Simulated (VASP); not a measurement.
# TaCrO3 (R-3c) in VASP: single point with r2SCAN

Aim: the single point of TaCrO3 with r2SCAN.

Everything below comes from runs of VASP 6.6.1. Logs are shortened: lines on timing, memory, paths and dates and some standing lists are left out, and cuts for length are marked.

## 1. The cell of the first run

Symmetry: R-3c, No. 167, trigonal system. The conventional cell has a = 5.053 Å, b = 5.053 Å, c = 12.202 Å, α = 90.00°, β = 90.00°, γ = 120.00°. Cr (site symmetry -3) has 6 O at 1.78 Å within 2.4 Å. O (site symmetry 2) has 2 Cr at 1.78 Å and 4 Ta at 2.49 to 2.56 Å and 8 O at 2.50 to 2.53 Å within 2.6 Å. Ta (site symmetry 32) has 12 O at 2.49 to 2.56 Å and 8 Cr at 3.05 to 3.09 Å within 3.3 Å.

## 2. Single point, r2SCAN

POSCAR

```
TaCrO3
1.0
    2.5266540000      1.4587620000      4.0673950000
   -2.5266540000      1.4587620000      4.0673950000
    0.0000000000     -2.9175340000      4.0673950000
Cr O Ta
2 6 2
Direct
    0.0000000000      0.0000000000      0.0000000000
    0.5000000000      0.5000000000      0.5000000000
    0.7435000000      0.7565000000      0.2500000000
    0.2500000000      0.7435000000      0.7565000000
    0.7565000000      0.2500000000      0.7435000000
    0.2565000000      0.2435000000      0.7500000000
    0.7500000000      0.2565000000      0.2435000000
    0.2435000000      0.7500000000      0.2565000000
    0.2500000000      0.2500000000      0.2500000000
    0.7500000000      0.7500000000      0.7500000000
```

INCAR.step1

```
SYSTEM = TaCrO3
ALGO     = Normal         ! electronic algorithm
EDIFF    = 1E-5           ! SCF threshold, eV
ENCUT    = 660            ! plane-wave cutoff, eV
GGA      = PE             ! functional
GGA_COMPAT= .FALSE.      
ISMEAR   = -1             ! smearing method
LASPH    = .TRUE.         ! aspherical terms in the spheres
LCHARG   = .FALSE.        ! write CHGCAR
LREAL    = .FALSE.        ! projectors in reciprocal space
LWAVE    = .TRUE.         ! write WAVECAR
NBANDS   = 52             ! bands
NELM     = 120            ! most SCF steps
PREC     = Accurate       ! precision mode
SIGMA    = 0.1211         ! smearing width, eV
```

INCAR.step2

```
SYSTEM = TaCrO3
ALGO     = Normal         ! electronic algorithm
EDIFF    = 1E-6           ! SCF threshold, eV
ENCUT    = 660            ! plane-wave cutoff, eV
GGA_COMPAT= .FALSE.      
ISIF     = 2              ! what is computed and relaxed
ISMEAR   = -1             ! smearing method
ISTART   = 1            
LASPH    = .TRUE.         ! aspherical terms in the spheres
LCHARG   = .FALSE.        ! write CHGCAR
LMIXTAU  = .TRUE.       
LREAL    = .FALSE.        ! projectors in reciprocal space
LWAVE    = .FALSE.        ! write WAVECAR
METAGGA  = R2SCAN         ! meta-GGA
NBANDS   = 52             ! bands
NELM     = 120            ! most SCF steps
PREC     = Accurate       ! precision mode
SIGMA    = 0.1211         ! smearing width, eV
```

KPOINTS

```
k-points
0
G
  5 5 5
  0 0 0
```

Potentials or basis: VASP PAW PBE potentials, release 64 (Cr_pv, O, Ta_pv).

Started as:

```console
cat potpaw_PBE.64/Cr_pv/POTCAR potpaw_PBE.64/O/POTCAR potpaw_PBE.64/Ta_pv/POTCAR > POTCAR
cp INCAR.step1 INCAR
mpirun -np 1 vasp_std > vasp.out
cp INCAR.step2 INCAR
mpirun -np 1 vasp_std > vasp.out
```

OUTCAR:

```text
SYSTEM = TaCrO3
   EDIFF = 1E-6
   ENCUT = 660
   ISIF = 2
   ISMEAR = -1
   ISTART = 1
   LASPH = .TRUE.
   LREAL = .FALSE.
   METAGGA = R2SCAN
   NELM = 120
   PREC = Accurate

 ion  position               nearest neighbor table
   1  0.000  0.000  0.000-   3 1.78   6 1.78   4 1.78   7 1.78   5 1.78   8 1.78   9 3.05  10 3.05
                            10 3.09  10 3.09   9 3.09   9 3.09  10 3.09   9 3.09
   2  0.500  0.500  0.500-   3 1.78   6 1.78   5 1.78   8 1.78   7 1.78   4 1.78   9 3.05  10 3.05
                             9 3.09   9 3.09  10 3.09  10 3.09   9 3.09  10 3.09
   3  0.743  0.757  0.250-   1 1.78   2 1.78   9 2.49  10 2.50  10 2.50   9 2.56
   4  0.250  0.743  0.757-   1 1.78   2 1.78   9 2.49  10 2.50  10 2.50   9 2.56
   5  0.757  0.250  0.743-   2 1.78   1 1.78   9 2.49  10 2.50  10 2.50   9 2.56
   6  0.257  0.243  0.750-   1 1.78   2 1.78  10 2.49   9 2.50   9 2.50  10 2.56
   7  0.750  0.257  0.243-   1 1.78   2 1.78  10 2.49   9 2.50   9 2.50  10 2.56
   8  0.243  0.750  0.257-   2 1.78   1 1.78  10 2.49   9 2.50   9 2.50  10 2.56
   9  0.250  0.250  0.250-   3 2.49   4 2.49   5 2.49   7 2.50   8 2.50   8 2.50   7 2.50   6 2.50
                             6 2.50   3 2.56   4 2.56   5 2.56   2 3.05   1 3.05   1 3.09   1 3.09
  10  0.750  0.750  0.750-   6 2.49   7 2.49   8 2.49   5 2.50   4 2.50   5 2.50   4 2.50   3 2.50
                             3 2.50   6 2.56   8 2.56   7 2.56   1 3.05   2 3.05   2 3.09   2 3.09

  LATTYP: Found a trigonal (rhomboedric) cell.
 ALAT       =     5.0055675729
 COS(alpha) =     0.4904161641

  Lattice vectors:

 A1 = (   2.5266540000,   1.4587620000,   4.0673950000)
 A2 = (  -2.5266540000,   1.4587620000,   4.0673950000)
 A3 = (   0.0000000000,  -2.9175340000,   4.0673950000)

Analysis of symmetry for initial positions (statically):
=====================================================================
 Subroutine PRICEL returns:
 Original cell was already a primitive cell.

 Routine SETGRP: Setting up the symmetry group for a
 trigonal (rhombohedral) supercell.

 Subroutine GETGRP returns: Found 12 space group operations
 (whereof  6 operations were pure point group operations)
 out of a pool of 12 trial point group operations.

The static configuration has the point symmetry S_6 .
 The point group associated with its full space group is D_3d.

Analysis of symmetry for dynamics (positions and initial velocities):
=====================================================================
 Subroutine PRICEL returns:
 Original cell was already a primitive cell.

 Routine SETGRP: Setting up the symmetry group for a
 trigonal (rhombohedral) supercell.

 Subroutine GETGRP returns: Found 12 space group operations
 (whereof  6 operations were pure point group operations)
 out of a pool of 12 trial point group operations.

The dynamic configuration has the point symmetry S_6 .
 The point group associated with its full space group is D_3d.

 Subroutine INISYM returns: Found 12 space group operations
 (whereof  6 operations are pure point group operations),
 and found     1 'primitive' translations

----------------------------------------------------------------------------------------

                                     Primitive cell

  volume of cell :      89.9495

  direct lattice vectors                    reciprocal lattice vectors
     2.526654000  1.458762000  4.067395000     0.197890174  0.114251870  0.081952629
    -2.526654000  1.458762000  4.067395000    -0.197890174  0.114251870  0.081952629
     0.000000000 -2.917534000  4.067395000     0.000000000 -0.228503739  0.081952348

  length of vectors
     5.005563814  5.005563814  5.005567573     0.242755523  0.242755523  0.242755322

  position of ions in fractional coordinates (direct lattice)
     0.000000000  0.000000000  0.000000000
     0.500000000  0.500000000  0.500000000
     0.743500000  0.756500000  0.250000000
     0.250000000  0.743500000  0.756500000
     0.756500000  0.250000000  0.743500000
     0.256500000  0.243500000  0.750000000
     0.750000000  0.256500000  0.243500000
     0.243500000  0.750000000  0.256500000
     0.250000000  0.250000000  0.250000000
     0.750000000  0.750000000  0.750000000

  ion indices of the primitive-cell ions
   primitive index   ion index
                 1           1
                 2           2
                 3           3
                 4           4
                 5           5
                 6           6
                 7           7
                 8           8
                 9           9
                10          10

----------------------------------------------------------------------------------------

 KPOINTS: k-points

Automatic generation of k-mesh.
 Grid dimensions read from file:
 generate k-points for:    5    5    5

 Generating k-lattice:

  Cartesian coordinates                     Fractional coordinates (reciprocal lattice)
     0.039578035  0.022850374  0.016390526     0.200000000  0.000000000  0.000000000
    -0.039578035  0.022850374  0.016390526     0.000000000  0.200000000  0.000000000
     0.000000000 -0.045700748  0.016390470    -0.000000000 -0.000000000  0.200000000

  Length of vectors
     0.048551105  0.048551105  0.048551064

  Shift w.r.t. Gamma in fractional coordinates (k-lattice)
     0.000000000  0.000000000  0.000000000

 Subroutine IBZKPT returns following result:
 ===========================================

 Found     19 irreducible k-points:

 Following reciprocal coordinates:
            Coordinates               Weight
  0.000000  0.000000  0.000000      1.000000
  0.200000  0.000000  0.000000      6.000000
  0.400000  0.000000  0.000000      6.000000
  0.200000  0.200000  0.000000      6.000000
  0.400000  0.200000  0.000000     12.000000
 -0.400000  0.200000  0.000000     12.000000
[... 11 lines left out ...]
  0.400000  0.400000  0.400000      2.000000
 -0.400000  0.400000  0.400000      6.000000
   k-points           NKPTS =     19   k-points in BZ     NKDIM =     19   number of bands    NBANDS=     52
   number of dos      NEDOS =    301   number of ions     NIONS =     10
   total plane-waves  NPLWV =  74088
   dimension x,y,z NGX =    42 NGY =   42 NGZ =   42
   dimension x,y,z NGXF=    84 NGYF=   84 NGZF=   84
   ions per type =               2   6   2
   NGX,Y,Z   is equivalent  to a cutoff of  13.95, 13.95, 13.95 a.u.
   NGXF,Y,Z  is equivalent  to a cutoff of  27.90, 27.90, 27.90 a.u.
 SYSTEM =  TaCrO3
   PREC   = accura    normal or accurate (medium, high low for compatibility)
   ISTART =      1    job   : 0-new  1-cont  2-samecut
   ICHARG =      0    charge: 1-file 2-atom 10-const
   ISPIN  =      1    spin polarized calculation?
   LNONCOLLINEAR =      F non collinear calculations
   LSORBIT =      F    spin-orbit coupling
   LASPH  =      T    aspherical Exc in radial PAW
   ENCUT  =  660.0 eV  48.51 Ry    6.96 a.u.  10.49 10.49 10.49*2*pi/ulx,y,z
   NELM   =    120;   NELMIN=  2; NELMDL=  0     # of ELM steps
   EDIFF  = 0.1E-05   stopping-criterion for ELM
   LREAL  =      F    real-space projection
   EDIFFG = 0.1E-04   stopping-criterion for IOM
   NSW    =      0    number of steps for IOM
   IBRION =     -1    ionic relax: 0-MD 1-quasi-New 2-CG
   NFREE  =      0    steps in history (QN), initial steepest desc. (CG)
   ISIF   =      2    stress and relaxation
   ISYM   =      2    0-nonsym 1-usesym 2-fastsym
   POTIM  = 0.5000    time-step for ionic-motion
   TEBEG  =    0.0;   TEEND  =   0.0 temperature during run
   PSTRESS=    0.0 pullay stress
   NELECT =      82.0000    total number of electrons
   NUPDOWN=      -1.0000    fix difference up-down
   EMIN   =  10.00;   EMAX   =-10.00  energy-range for DOS
   EFERMI =   0.00;   METHOD = LEGACY
   ISMEAR =    -1;   SIGMA  =   0.12  broadening in eV -4-tet -1-fermi 0-gaus
   EFERMI_NEDOS =   21; number of points for ismear=-14 and -15
   IALGO  =     38    algorithm
   IMIX   =      4    mixing-type and parameters
     AMIX     =   0.40;   BMIX     =  1.00
     AMIX_MAG =   1.60;   BMIX_MAG =  1.00
  volume/ion in A,a.u.               =       8.99        60.70
  Fermi-wavevector in a.u.,A,eV,Ry     =   1.587376  2.999706 34.283457  2.519763
  Thomas-Fermi vector in A             =   2.686543
   LORBIT       =      0    0 simple, 1 ext, 2 COOP (PROOUT), +10 PAW based schemes
   METAGGA = R2SCAN    functional components
   LHFCALC =     F    Hartree Fock is set to
   AEXX    =    0.0000 exact exchange contribution
   IVDW    =     0    specifies the selected vdW correction
   LEPSILON=     F    determine dielectric tensor
   LRPA    =     F    only Hartree local field effects (RPA)
 non-spin polarized calculation
  energy-cutoff  :      660.00
  volume of cell :       89.95
 maximum number of plane-waves:      3484
 NGX is ok and might be reduce to    42
   NGX = 21   NGY = 21   NGZ = 21

 number of electron      81.9999998 magnetization

 Free energy of the ion-electron system (eV)
  ---------------------------------------------------
  ext. energy  EPLUGINS =         0.00000000
  ---------------------------------------------------
  free energy    TOTEN  =      -172.76918403 eV

  energy without entropy =     -172.38995512  energy(sigma->0) =     -172.57956957

 E-fermi :  10.0475     XC(G=0): -14.1054

 val. band max:       10.0473863036   @ k =   0.4000   0.4000   0.2000
 cond. band min:      10.0552897640   @ k =   0.0000   0.0000   0.0000
 fundamental gap:      0.0079034604
 Fermi energy:        10.0475272461

 k-point     1 :       0.0000    0.0000    0.0000
  band No.  band energies     occupation
      1     -36.0039      2.00000
      2     -36.0038      2.00000
      3     -35.9893      2.00000
      4     -35.9508      2.00000
      5     -35.9508      2.00000
      6     -35.9382      2.00000
[... 44 lines left out ...]
     51      11.1349      0.00025
     52      11.1481      0.00023
[... 988 lines left out ...]
     51      11.9181      0.00000
     52      12.0159      0.00000

------------------------ aborting loop because EDIFF is reached ----------------------------------------

  FORCE on cell =-STRESS in cart. coord.  units (eV):
  Direction    XX          YY          ZZ          XY          YZ          ZX
  --------------------------------------------------------------------------------------
  -------------------------------------------------------------------------------------
  Total       18.0791992     18.0792231     18.0634897      0.0000000     -0.0000148      0.0000000
  in kB      322.0260188    322.0264454    321.7462027      0.0000000     -0.0002637      0.0000000
  external PRESSURE =     321.9328890 kB  Pullay stress =       0.0000000 kB

 VOLUME and BASIS-vectors are now :
 -----------------------------------------------------------------------------
  energy-cutoff  :      660.00
  volume of cell :       89.95
      direct lattice vectors                 reciprocal lattice vectors
     2.526654000  1.458762000  4.067395000     0.197890174  0.114251870  0.081952629
    -2.526654000  1.458762000  4.067395000    -0.197890174  0.114251870  0.081952629
     0.000000000 -2.917534000  4.067395000     0.000000000 -0.228503739  0.081952348

 POSITION                                       TOTAL-FORCE (eV/Angst)
 -----------------------------------------------------------------------------------
      0.00000      0.00000      0.00000         0.000000     -0.000000     -0.000000
      0.00000     -0.00001      6.10109         0.000000     -0.000000     -0.000000
     -0.03285      1.45876      7.11794        -0.289215     -0.000000      0.000000
     -1.24690     -0.75783      7.11794         0.144607     -0.250468     -0.000000
      1.27975     -0.70094      7.11794         0.144607      0.250468     -0.000000
      0.03285     -1.45877      5.08424         0.289215      0.000000      0.000000
      1.24690      0.75782      5.08424        -0.144607      0.250468     -0.000000
     -1.27975      0.70093      5.08424        -0.144607     -0.250468     -0.000000
      0.00000     -0.00000      3.05055        -0.000000      0.000000     -0.000000
      0.00000     -0.00001      9.15164         0.000000      0.000000     -0.000000
 -----------------------------------------------------------------------------------
    total drift:                                0.000000      0.000000     -0.000000

  FREE ENERGIE OF THE ION-ELECTRON SYSTEM (eV)
  ---------------------------------------------------
  free  energy   TOTEN  =      -172.7691840280 eV

  energy  without entropy=     -172.3899551191  energy(sigma->0) =     -172.57956957
```

Wall time 8.8 min (1 thread of Intel Xeon 8481C, shared host); peak memory 0.35 GiB.

Results:

| Item | Value |
| --- | --- |
| Free energy | -172.7692 eV |
| Pressure | 32.2 GPa |
| Largest force | 0.289 eV/Å |
| Band gap on the k mesh | zero (bands 41 and 42 overlap by 0.51 eV) |

Forces on the atoms (eV/Å):
```
Cr   0.000  0.000  0.000
Cr   0.000  0.000  0.000
O   -0.289  0.000  0.000
O    0.145 -0.250  0.000
O    0.145  0.250  0.000
O    0.289  0.000  0.000
O   -0.145  0.250  0.000
O   -0.145 -0.250  0.000
Ta   0.000  0.000  0.000
Ta   0.000  0.000  0.000
```

Levels at points of the mesh, in eV from the Fermi level:
```
           k point  band 38  band 39  band 40  band 41  band 42  band 43  band 44  band 45
(0.00, 0.00, 0.00)    -2.48    -2.48    -2.20    -2.20    -0.08     0.01     0.01     0.42
```

Caveat: the cell stands under pressure; the PAW data sets were made with another functional, which shifts forces and pressure a little; spin-orbit coupling is left out, which moves the levels of the heavy elements; the run has no spin polarisation; semilocal functionals often make such compounds metallic where correlation or magnetic order opens a gap, which also shifts bond lengths. Spin polarisation is off, so any magnetic state and its effect on volume and gap are missing.
